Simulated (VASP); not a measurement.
Data:

```yaml
crystal:
  lattice:
    - [-1.59377, 1.59801, 1.57513]
    - [1.59377, -1.59801, 1.57513]
    - [1.59377, 1.59801, -1.57513]
  atoms:
    - { symbol: Mo, position: [0.00000, 0.00000, 0.00000] }
```

All values below come from PBE GGA, VASP's PBE PAW potentials (set 64) (plane waves; VASP 6.6.1). Numerical set-up: 400 eV cut-off, 15×15×15 Γ-centred mesh, first-order Methfessel-Paxton smearing of 0.10 eV, potentials Mo_sv.

Q: Give the stress tensor in GPa (positive for a compressed cell).

A: 
```
-5.18   0.00   0.00
 0.00  -5.89   0.00
 0.00   0.00  -1.77
```
The pressure is its mean diagonal, -4.28 GPa.

The compound is Mo in the bcc structure. The cell was not relaxed at this level, and the lattice is strained from cubic to orthorhombic.
